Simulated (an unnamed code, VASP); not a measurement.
## Cross-check of Ru (ladder Ru chain) between VASP and the unnamed code

One calculation is typed for both programs; each brings its own data sets. How far apart do they land? The structure shown is the start of the unnamed-code relaxation below; VASP solves that cell, so the two are compared at the walk's first step. Other levels of theory on this material are compared in a session of their own.

Calculated with the unnamed code; plane waves, with VASP 6.6.1 beside it; RPBE and PBEsol.

## (1) The structure

The cell holds 2 atoms: 2 Ru. Cell: a = 9.000 Å, b = 7.500 Å, c = 2.857 Å, α = 90.0°, β = 90.0°, γ = 90.0°. Vacuum lies along a and b. The structure's axis is c.

As a file:

```cif
data_structure
_symmetry_space_group_name_H-M 'P 1'
_symmetry_Int_Tables_number 1
_cell_length_a 9.0000
_cell_length_b 7.5000
_cell_length_c 2.8572
_cell_angle_alpha 90.000
_cell_angle_beta 90.000
_cell_angle_gamma 90.000
_cell_volume 192.86
loop_
_atom_site_label
_atom_site_type_symbol
_atom_site_fract_x
_atom_site_fract_y
_atom_site_fract_z
_atom_site_occupancy
Ru1 Ru 0.36438 0.50000 0.00000 1
Ru2 Ru 0.63562 0.50000 0.50000 1
```

## (2) the unnamed code: relaxation, RPBE

The unnamed code runs on its default PAW (the set named soft_2) files.

The two programs are compared at the cell with which this relaxation starts, whose forces are those of its first step.

input.yaml reads:

```yaml
crystal:
  lattice:
    - [9.0, 0.0, 0.0]
    - [0.0, 7.5, 0.0]
    - [0.0, 0.0, 2.85722]
  atoms:
    - { symbol: Ru, position: [0.364382222, 0.5, 0.0], spin: 2.0 }
    - { symbol: Ru, position: [0.635617778, 0.5, 0.5], spin: 2.0 }
magnetization:
  spin_polarized: true
kpoints:
  mp_grid: { grid: [1, 1, 28] }
scf:
  occupations: { method: fermi_dirac, width: 0.05 }
hamiltonian:
  xc: rpbe
relax:
  cell: { fix: [a, b, alpha, beta, gamma] }
  max_steps: 60
```

Launch:

```sh
> dft run input.yaml --threads 4 --pin off --max-ram 8192MiB --backend cpu --events-out ev --progress --plain --runs-dir out
```

Numbers of over 12 decimals in the logs are rounded to 6 here.

The program printed:

```text
Engine: dft, x86_64-unknown-linux-gnu
Pseudopotentials: kind: paw
Pseudopotential: Ru, paw, valence charge 16, recommended cutoff 420 eV (normal), Ru.paw
Functional definition: RPBE
  parameter kappa = 0.804
  parameter beta = 0.066725
  exchange = rpbe_x(kappa = kappa, mu = beta*pi^2/3)
  correlation = pbe_c(beta = beta)
Crystal: 2 atoms, lattice volume = 192.862 Å³
Basis set: ecut = 420 eV, 3771 PW (Γ), exchange–correlation on 128×108×40 points (8 copies of the dense FFT grid, shifted against one another)
Bands: 22, of which v1, the nominal top of the filled ones, is band 16 counted from 1 (15 counted from 0)
Symmetry: 8 space group operations
Space group: Pmma (ITA 51), of the structure as read, at distance tolerance 5.8e-5 Å
Magnetic group: BNS 51.289 (UNI 387), of the structure as read, at distance tolerance 5.8e-5 Å
k-points: 15 of 28
Non-local potential: Ru, projectors of the file, l = 0: 3, l = 1: 2, l = 2: 2, l = 3: 1
PAW form: soft (Blöchl's): semilocal exchange-correlation on the pseudo side does not see the compensation charge
PAW frozen core: Ru, regenerated for the run's functional, and the local potential with it (the file was generated under x = pbe(κ = 0.804, μ = 0.219515), c = pbe(β = 0.066725))
PAW one-centre angular grid: Ru, 590 points (default); XC on 64 Gauss nodes
Initial density: superposition of atomic densities (neutral atoms: chi_scale 0, normalization atom)
Starting moments: Σ|m| = 4 μB on 2 of 2 sites
Initial wavefunctions: pseudopotential atomic-orbital guess
Functional: x = rpbe, c = pbe(β = 0.066725)
SCF iter   1: F=—  HF=-11765.539510 eV  |F-HF|=—  |Δ(HF+E_count)|=         —  Δρ=1.96e-2 (↑1.23e-2 ↓1.96e-2)  dr2=2.62e0  dr2_m=2.54e-1  M=4.393 μB ∫|m|=4.394 μB  β_m=0.30  ethr=3.10e-3  ⟨swp⟩=5.6  Hψ=2857  notcnv=0
Mixer restart at iter 1: flushing history
preconditioner: auto → LDOS  [metal: Δε(μ)=0.002 eV  Ē_g=3.701 eV  σ=0.050 eV  W_gap=0.01  n_scr=20 (ndim 8)  ℏωp=10.7 eV  f_vac=0.602  D(μ)=6.07/eV (n_scr^D=40)]
spin=Collinear: LDOS preconditioning applied to the charge; magnetization (m = ρ↑ − ρ↓) channel mixes plain (no charge-response kernel on spin).
SCF iter   2: F=—  HF=-11765.014201 eV  |F-HF|=—  |Δ(HF+E_count)|=   5.25e-1  Δρ=1.37e-2 (↑8.52e-3 ↓1.37e-2)  dr2=7.29e-1  dr2_m=1.59e-1  M=4.551 μB ∫|m|=4.553 μB  β_m=0.48  ethr=3.10e-3  ⟨swp⟩=2.2  Hψ=1291  notcnv=0
SCF iter   3: F=—  HF=-11764.992442 eV  |F-HF|=—  |Δ(HF+E_count)|=   2.18e-2  Δρ=5.80e-3 (↑5.26e-3 ↓5.80e-3)  dr2=4.69e-2  dr2_m=4.46e-2  M=4.831 μB ∫|m|=4.851 μB  β_m=0.68  ethr=2.28e-3  ⟨swp⟩=2.3  Hψ=1035  notcnv=0
SCF iter   4: F=—  HF=-11765.147847 eV  |F-HF|=—  |Δ(HF+E_count)|=         —  Δρ=4.96e-3 (↑4.96e-3 ↓4.74e-3)  dr2=1.41e-2  dr2_m=3.81e-2  M=5.336 μB ∫|m|=5.385 μB  β_m=0.68  ethr=1.47e-4  ⟨swp⟩=2.8  Hψ=1328  notcnv=0
Mixer restart at iter 4: flushing history
SCF iter   5: F=—  HF=-11765.156477 eV  |F-HF|=—  |Δ(HF+E_count)|=   8.63e-3  Δρ=2.56e-3 (↑2.56e-3 ↓2.35e-3)  dr2=2.00e-3  dr2_m=1.01e-2  M=5.400 μB ∫|m|=5.464 μB  β_m=0.84  ethr=4.42e-5  ⟨swp⟩=2.5  Hψ=1240  notcnv=0
SCF iter   6: F=—  HF=-11765.163382 eV  |F-HF|=—  |Δ(HF+E_count)|=   6.91e-3  Δρ=8.97e-4 (↑8.93e-4 ↓8.97e-4)  dr2=6.40e-3  dr2_m=8.91e-4  M=5.500 μB ∫|m|=5.579 μB  β_m=0.73  ethr=6.26e-6  ⟨swp⟩=2.6  Hψ=1513  notcnv=0
SCF iter   7: F=—  HF=-11765.162423 eV  |F-HF|=—  |Δ(HF+E_count)|=   9.59e-4  Δρ=3.12e-4 (↑1.87e-4 ↓3.12e-4)  dr2=8.47e-5  dr2_m=9.62e-5  M=5.508 μB ∫|m|=5.594 μB  β_m=0.86  ethr=6.26e-6  ⟨swp⟩=2.6  Hψ=1298  notcnv=0
SCF iter   8: F=—  HF=-11765.162655 eV  |F-HF|=—  |Δ(HF+E_count)|=   2.33e-4  Δρ=1.31e-4 (↑1.18e-4 ↓1.31e-4)  dr2=3.26e-5  dr2_m=1.91e-5  M=5.521 μB ∫|m|=5.611 μB  β_m=0.88  ethr=2.65e-7  ⟨swp⟩=2.0  Hψ=1286  notcnv=0
SCF iter   9: F=—  HF=-11765.162674 eV  |F-HF|=—  |Δ(HF+E_count)|=   1.85e-5  Δρ=3.94e-5 (↑3.04e-5 ↓3.94e-5)  dr2=5.45e-6  dr2_m=1.08e-6  M=5.526 μB ∫|m|=5.617 μB  β_m=0.94  ethr=1.02e-7  ⟨swp⟩=2.0  Hψ=1231  notcnv=0
SCF iter  10: F=—  HF=-11765.162677 eV  |F-HF|=—  |Δ(HF+E_count)|=   3.17e-6  Δρ=1.31e-5 (↑1.31e-5 ↓1.10e-5)  dr2=7.11e-7  dr2_m=6.30e-8  M=5.527 μB ∫|m|=5.618 μB  β_m=0.93  ethr=1.70e-8  ⟨swp⟩=2.5  Hψ=1206  notcnv=0
SCF iter  11: F=-11765.162677 eV  HF=-11765.162677 eV  |F-HF|=9.44e-9  |Δ(HF+E_count)|=   2.25e-7  Δρ=2.33e-6 (↑2.33e-6 ↓2.25e-6)  dr2=2.92e-8  dr2_m=5.89e-9  M=5.527 μB ∫|m|=5.618 μB  ethr=3.13e-10  ⟨swp⟩=3.0  Hψ=2658  notcnv=0
SCF 1 converged in 11 iterations: F = -11765.162677 eV  dr2 = 2.92e-8
  greatest PAW one-centre occupation: 1.001 electrons in one spin orbital (limit 2), on the Ru atom at site 1 (counted from 0), in its partial waves of l = 0
[...]
SCF iter   4: F=—  HF=-11766.133780 eV  |F-HF|=—  |Δ(HF+E_count)|=   1.61e-6  Δρ=1.18e-5 (↑9.13e-6 ↓1.18e-5)  dr2=5.34e-7  dr2_m=1.12e-7  M=3.926 μB ∫|m|=3.963 μB  β_m=0.79  ethr=1.25e-9  ⟨swp⟩=2.0  Hψ=1240  notcnv=0
SCF iter   5: F=—  HF=-11766.133780 eV  |F-HF|=—  |Δ(HF+E_count)|=   9.95e-8  Δρ=5.68e-6 (↑4.68e-6 ↓5.68e-6)  dr2=5.14e-8  dr2_m=3.05e-8  M=3.926 μB ∫|m|=3.963 μB  β_m=0.88  ethr=1.25e-9  ⟨swp⟩=2.0  Hψ=903  notcnv=0
SCF iter   6: F=—  HF=-11766.133780 eV  |F-HF|=—  |Δ(HF+E_count)|=   6.50e-8  Δρ=2.38e-6 (↑2.38e-6 ↓2.35e-6)  dr2=4.26e-8  dr2_m=4.43e-9  M=3.927 μB ∫|m|=3.963 μB  β_m=0.84  ethr=1.60e-10  ⟨swp⟩=2.3  Hψ=1172  notcnv=0
SCF iter   7: F=-11766.133780 eV  HF=-11766.133780 eV  |F-HF|=1.97e-9  |Δ(HF+E_count)|=   3.21e-8  Δρ=8.92e-7 (↑5.03e-7 ↓8.92e-7)  dr2=3.75e-9  dr2_m=4.13e-10  M=3.927 μB ∫|m|=3.964 μB  ethr=4.93e-11  ⟨swp⟩=3.0  Hψ=2560  notcnv=0
SCF 7 converged in 7 iterations: F = -11766.133780 eV  dr2 = 3.75e-9
relax step   7: F+E_penalty+E_count = -11766.13377975 eV  Δ(F+E_penalty+E_count) = -5.496e-5 eV  max|allowed force component| = 1.019e-2 eV/Å  Δτ_max = 0.0008 Å  P = -0.102 GPa  Ω = 172.982 Å³  energy of the carried Pulay correction = +1.580e-3 eV  fix = [a, b, alpha, beta, gamma]  reactions: a -0.084, b -0.218 GPa  (7 SCF iters, dr2 threshold 1.58e-8 eV, accepted)
[...]
relax step   8: F+E_penalty+E_count = -11766.13378290 eV  Δ(F+E_penalty+E_count) = -3.147e-6 eV  max|allowed force component| = 6.049e-5 eV/Å  Δτ_max = 0.0009 Å  P = -0.094 GPa  Ω = 173.053 Å³  energy of the carried Pulay correction = +1.574e-3 eV  fix = [a, b, alpha, beta, gamma]  reactions: a -0.064, b -0.218 GPa  (5 SCF iters, dr2 threshold 6.49e-9 eV, accepted)
[...]
relax step   9: F+E_penalty+E_count = -11766.13143399 eV  Δ(F+E_penalty+E_count) = +2.349e-3 eV  max|allowed force component| = 1.609e-3 eV/Å  Δτ_max = 0.0000 Å  P = -0.085 GPa  Ω = 173.053 Å³  fix = [a, b, alpha, beta, gamma]  reactions: a -0.052, b -0.216 GPa  stress off target by 1.29e-2 GPa on what of the cell is left free  SCF on the basis re-selected at this cell (its energy is not comparable with the rows above)  (10 SCF iters)
basis re-selected at this cell: Δ(F+E_penalty+E_count) = +2.349e-3 eV, ΔP = +0.009 GPa vs the last step (what re-selecting the basis moved, of the pressure what is left beyond the Pulay correction that the steps carried, after the strain that the cell walked since its last selection, with what the two solves' SCF thresholds leave and, on support functions, any second-order correction that the steps lacked; it is no measure of the basis error at this ecutwfc). The dense FFT grid was sized anew with the basis: this SCF ran on 64×54×18 points, the steps before it on 64×54×20, so part of this shift can come from that change (see relax.cell in the input reference). [rest of the remark cut]
SCF converged after 10 iterations
Magnetization: 3.9256 μB (17.9628 up, 14.0372 down)
Absolute magnetization: 3.9625 μB (∫|ρ↑−ρ↓|, with the PAW one-centre terms)
Spin contamination: 0.0127 ħ² per cell (⟨S²⟩ above its minimum at these occupations)
Per-site moments (μB) at R_I (Å): [(1.469204, 1.011957), (1.469204, 1.011957)]
Free energy (F): -11766.131434 eV
Harris-Foulkes:  -11766.131434 eV  (|F-HF|=3.64e-12)
Internal energy: -11766.095610 eV  (E = F + TS)
E sigma→0 (E₀):  -11766.113522 eV
Entropy (-TS):   -0.035824 eV (-17.912 meV/atom)
Fermi energy:    0.202031 eV
--- Per-component energies (eV) ---
  E_band       = -825.421646
  E_kinetic    = 1028.423273
  E_local      = -10093.901041  (includes V_loc(G=0)·N_el)
  E_nonlocal   = 693.924849
  E_hartree    = 4232.237247
  E_xc         = -375.847444
  E_vxc        = -469.814813  (∫ρ·V_xc dr)
  E_paw        = -6940.016616  (= ΣΔE_a)
  E_vpaw       = -448.528096  (= ΣTr[D̂ρ^β])
  E_aug_tail   = -0.000320  (compensation charges beyond the density's cutoff)
  E_ewald      = -310.715163
  E_core_change = -0.200394  (= ΣΔE_core)
  E_smearing   = -0.035824  (= −TS)
  E_closure    = -0.000000  (closes the sum)
  Σ components = -11766.131434   (vs F -11766.131434, Δ=0.00e0)
--- Forces (eV/Å), atoms counted from 1 ---
  atom   1  Ru    -0.00160915     0.00000000     0.00000000
  atom   2  Ru     0.00160915     0.00000000     0.00000000
  max |Σ_I F_I| component: 0.00e0 eV/Å
--- Stress (GPa, compression-positive) ---
       -0.052315       0.000000       0.000000
        0.000000      -0.215542       0.000000
        0.000000       0.000000       0.012883
  P = ⅓ Tr σ = -0.0850 GPa (-0.850 kbar)
--- Relaxed structure (8 steps of the walk, 8 accepted, 1 SCFs on fresh bases) ---
  F+E_penalty+E_count = -11766.13143399 eV   max|allowed force component| = 1.609e-3 eV/Å   (the final SCF, on the basis selected at the relaxed cell)
  cell:  # Å, volume = 173.0529 Å³
    - [9.0, 0.0, 0.0]
    - [0.0, 7.5, 0.0]
    - [0.0, 0.0, 2.563747]
  atoms:
    - { symbol: Ru, position: [0.383795, 0.5, 0.0] }
    - { symbol: Ru, position: [0.616205, 0.5, 0.5] }
```

It took 33 s on 4 threads of Intel Xeon 6975P-C (Granite Rapids), shared host.

In the SCF lines HF is the Harris–Foulkes energy and dr2 the Hartree energy of the density residual, in eV; the loop may stop once dr2 is under the threshold and the program's other checks hold. Hψ counts applications of the Hamiltonian.

## (3) VASP: single point, RPBE, start cell

The same cell, functional, mesh and smearing now go to VASP, with its own data sets.

Lines of VASP's logs that name or quote its potential files are left out.

INCAR reads:

```
SYSTEM = Ru
PREC = Accurate
ENCUT = 400
EDIFF = 1E-06
NELM = 200
ISMEAR = -1
SIGMA = 0.05
LREAL = .FALSE.
ALGO = Normal
GGA = RP
NBANDS = 23
ISPIN = 2
MAGMOM = 1.47 1.47
LASPH = .TRUE.
LMAXMIX = 4
LORBIT = 11
LWAVE = .FALSE.
LCHARG = .FALSE.
ISIF = 2
GGA_COMPAT = .FALSE.
KPAR = 2
```

POSCAR reads:

```
Ru
1.0
    9.0000000000      0.0000000000      0.0000000000
    0.0000000000      7.5000000000      0.0000000000
    0.0000000000      0.0000000000      2.8572200000
Ru
2
Direct
    0.3643822222      0.5000000000      0.0000000000
    0.6356177778      0.5000000000      0.5000000000
```

KPOINTS reads:

```
Automatic mesh
0
Gamma
1 1 28
0 0 0
```

The projector-augmented-wave data sets are Ru_pv (PBE family, release 64).

Launch:

```sh
> mpirun -np 2 vasp_std
```

The program printed:

```text
[banner, memory and clock lines left out]
running    2 mpi-ranks, on    1 nodes
 distrk:  each k-point on    1 cores,    2 groups
 distr:  one band on    1 cores,    1 groups

 POSCAR found type information on POSCAR Ru
 POSCAR found :  1 types and       2 ions
|                                                                             |
|               ----> ADVICE to this user running VASP <----                  |
|                                                                             |
|     You enforced a specific xc type in the INCAR file but a different       |
|     [... a line on the potential file left out ...]
|     I HOPE YOU KNOW WHAT YOU ARE DOING!                                     |
|                                                                             |

 LDA part: xc-table for (Slater+PW92), standard interpolation
 POSCAR, INCAR and KPOINTS ok, starting setup
 FFT: planning ... GRIDC
 FFT: planning ... GRID_SOFT
 FFT: planning ... GRID
 WAVECAR not read
 entering main loop
       N       E                     dE             d eps       ncg     rms          rms(c)
DAV:   1     0.128052570617E+03    0.12805E+03   -0.14084E+04  1860   0.780E+02
DAV:   2    -0.612233371524E+01   -0.13417E+03   -0.12713E+03  1649   0.219E+02
DAV:   3    -0.103493453665E+02   -0.42270E+01   -0.40166E+01  1590   0.336E+01
DAV:   4    -0.104203084895E+02   -0.70963E-01   -0.70899E-01  1915   0.401E+00
DAV:   5    -0.104214770938E+02   -0.11686E-02   -0.11684E-02  1846   0.383E-01    0.617E+00
DAV:   6    -0.102194669704E+02    0.20201E+00   -0.22281E+00  1471   0.912E+00    0.374E+00
DAV:   7    -0.101456831169E+02    0.73784E-01   -0.40840E-01  1436   0.322E+00    0.179E+00
DAV:   8    -0.102239996414E+02   -0.78317E-01   -0.11480E-01  1550   0.193E+00    0.100E+00
DAV:   9    -0.103131436262E+02   -0.89144E-01   -0.53028E-02  1618   0.119E+00    0.564E-01
DAV:  10    -0.103646559711E+02   -0.51512E-01   -0.39044E-02  1430   0.828E-01    0.283E-01
DAV:  11    -0.103887576502E+02   -0.24102E-01   -0.40054E-02  1485   0.548E-01    0.132E-01
DAV:  12    -0.103899812916E+02   -0.12236E-02   -0.64197E-03  1401   0.306E-01    0.485E-02
DAV:  13    -0.103900686987E+02   -0.87407E-04   -0.25120E-03  1422   0.204E-01    0.262E-02
DAV:  14    -0.103899593697E+02    0.10933E-03   -0.95430E-04  1408   0.150E-01    0.151E-02
DAV:  15    -0.103898427212E+02    0.11665E-03   -0.44070E-04  1429   0.102E-01    0.966E-03
DAV:  16    -0.103897885171E+02    0.54204E-04   -0.46499E-04  1394   0.954E-02    0.566E-03
DAV:  17    -0.103897667921E+02    0.21725E-04   -0.55840E-04  1387   0.107E-01    0.318E-03
DAV:  18    -0.103896948086E+02    0.71984E-04   -0.25701E-04  1394   0.730E-02    0.120E-03
DAV:  19    -0.103896913787E+02    0.34298E-05   -0.57136E-05  1353   0.335E-02    0.727E-04
DAV:  20    -0.103896863000E+02    0.50787E-05   -0.21884E-05  1292   0.206E-02    0.466E-04
DAV:  21    -0.103896856641E+02    0.63589E-06   -0.42986E-06  1306   0.947E-03
   1 F= -.10389686E+02 E0= -.10376218E+02  d E =-.269343E-01  mag=     5.5189
```

Hardware: 2 MPI ranks of Intel Xeon 6975P-C (Granite Rapids), shared host.

Parts of OUTCAR (step 3):

```text
ion  position               nearest neighbor table
   1  0.364  0.500  0.000-   2 2.83   2 2.83
   2  0.636  0.500  0.500-   1 2.83   1 2.83

  LATTYP: Found a simple orthorhombic cell.
 ALAT       =     2.8572200000
 B/A-ratio  =     2.6249291269
 C/A-ratio  =     3.1499149523

 Subroutine GETGRP returns: Found  8 space group operations
 (whereof  4 operations were pure point group operations)

The static configuration has the point symmetry C_2v.
 The point group associated with its full space group is D_2h.

 Found     15 irreducible k-points:

   k-points           NKPTS =     15   k-points in BZ     NKDIM =     15   number of bands    NBANDS=     23

   dimension x,y,z NGX =    60 NGY =   50 NGZ =   20
   dimension x,y,z NGXF=   120 NGYF=  100 NGZF=   40

   ENCUT  =  400.0 eV  29.40 Ry    5.42 a.u.  14.68 12.23  4.66*2*pi/ulx,y,z

   NELECT =      28.0000    total number of electrons

 k-points in reciprocal lattice and weights: Automatic mesh
   0.00000000  0.00000000  0.00000000       0.036
   0.00000000  0.00000000  0.03571429       0.071
   0.00000000  0.00000000  0.07142857       0.071
   0.00000000  0.00000000  0.10714286       0.071
   0.00000000  0.00000000  0.14285714       0.071
   0.00000000  0.00000000  0.17857143       0.071
   0.00000000  0.00000000  0.21428571       0.071
   0.00000000  0.00000000  0.25000000       0.071
   0.00000000  0.00000000  0.28571429       0.071
[...]
0.00000000  0.00000000  0.46428571       0.071
   0.00000000  0.00000000  0.50000000       0.036

 average (electrostatic) potential at core
       1 -81.0509       2 -81.0509

 E-fermi :  -1.6658

 spin component 1
 k-point     1 :       0.0000    0.0000    0.0000
  band No.  band energies     occupation
    ...
     13      -3.2565      1.00000
     14      -3.0129      1.00000
     15      -2.5506      1.00000
     16      -2.2840      1.00000
     17      -1.9219      0.99408
     18      -1.5550      0.09838
     19       0.0614      0.00000
     20       0.0857      0.00000
     21       2.3863      0.00000
     22       2.4602      0.00000
    ...

 k-point     2 :       0.0000    0.0000    0.0357
  band No.  band energies     occupation
    ...
     13      -3.2640      1.00000
     14      -3.0524      1.00000
     15      -2.5698      1.00000
     16      -2.3297      1.00000
     17      -1.8705      0.98360
     18      -1.6219      0.29375
     19       0.1175      0.00000
     20       0.1607      0.00000
     21       2.4108      0.00000
     22       2.4926      0.00000
    ...

 k-point     3 :       0.0000    0.0000    0.0714
  band No.  band energies     occupation
    ...
     14      -3.1413      1.00000
     15      -2.6224      1.00000
     16      -2.4544      1.00000
     17      -1.7898      0.92285
     18      -1.7356      0.80156
     19       0.2742      0.00000
     20       0.3555      0.00000
     21       2.4838      0.00000
     22       2.5876      0.00000
     23       4.0627      0.00000

 k-point     4 :       0.0000    0.0000    0.1071
  band No.  band energies     occupation
    ...
     13      -3.3367      1.00000
     14      -3.2173      1.00000
     15      -2.6948      1.00000
     16      -2.6304      1.00000
     17      -2.0008      0.99877
     18      -1.5491      0.08847
     19       0.5076      0.00000
     20       0.6205      0.00000
     21       2.6046      0.00000
     22       2.7399      0.00000
    ...

 k-point     5 :       0.0000    0.0000    0.1429
  band No.  band energies     occupation
    ...
     13      -3.4158      1.00000
     14      -3.2439      1.00000
     15      -2.8306      1.00000
     16      -2.7692      1.00000
     17      -2.2091      0.99998
     18      -1.3304      0.00122
     19       0.7959      0.00000
     20       0.9244      0.00000
     21       2.7721      0.00000
     22       2.9424      0.00000
    ...

 k-point     6 :       0.0000    0.0000    0.1786
  band No.  band energies     occupation
    ...
     13      -3.5291      1.00000
     14      -3.2362      1.00000
     15      -3.0330      1.00000
     16      -2.8318      1.00000
     17      -2.3804      1.00000
     18      -1.0866      0.00001
     19       1.1254      0.00000
     20       1.2536      0.00000
     21       2.9850      0.00000
     22       3.1880      0.00000
    ...

  Total       -5.4118011     -0.4550002     -7.6887058      0.0000000      0.0000000      0.0000000
  in kB      -44.9577898     -3.7798510    -63.8728615      0.0000000      0.0000000      0.0000000
  external PRESSURE =     -37.5368341 kB  Pullay stress =       0.0000000 kB

  energy-cutoff  :      400.00
  volume of cell :      192.86
      direct lattice vectors                 reciprocal lattice vectors
     9.000000000  0.000000000  0.000000000     0.111111111  0.000000000  0.000000000
     0.000000000  7.500000000  0.000000000     0.000000000  0.133333333  0.000000000
     0.000000000  0.000000000  2.857220000     0.000000000  0.000000000  0.349990550

 POSITION                                       TOTAL-FORCE (eV/Angst)
 -----------------------------------------------------------------------------------
      3.27944      3.75000      0.00000         2.126738      0.000000      0.000000
      5.72056      3.75000      1.42861        -2.126738      0.000000      0.000000
 -----------------------------------------------------------------------------------
    total drift:                                0.000000     -0.000000     -0.000000

  FREE ENERGIE OF THE ION-ELECTRON SYSTEM (eV)
  ---------------------------------------------------
  free  energy   TOTEN  =       -10.3896856641 eV

  energy  without entropy=      -10.3627513304  energy(sigma->0) =      -10.37621850

 total charge
# of ion       s       p       d       tot
------------------------------------------
    1        0.303   6.044   5.903  12.250
    2        0.303   6.044   5.903  12.250
--------------------------------------------------
tot          0.606  12.088  11.807  24.501

 magnetization (x)
# of ion       s       p       d       tot
------------------------------------------
    1        0.050   0.017   2.324   2.392
    2        0.050   0.017   2.324   2.392
--------------------------------------------------
tot          0.101   0.035   4.648   4.783

[... 6 further parts left out ...]
```

[end of part 1 of 2]

[Lines on the potential files, build, host, timing and source positions are cut from VASP's logs without a mark.]

[Logs are printed without paths, hosts, clocks, repeated set-up lines and the standing remarks that a program may print on its own settings, such as how far it seeks lower states.]

[Hosts, paths, dates, database ids (printed as entryN), source tags and the programs' standing remarks are cut or masked in the printed files.]

[VASP runs that did not converge can be left out without a line of their own.]
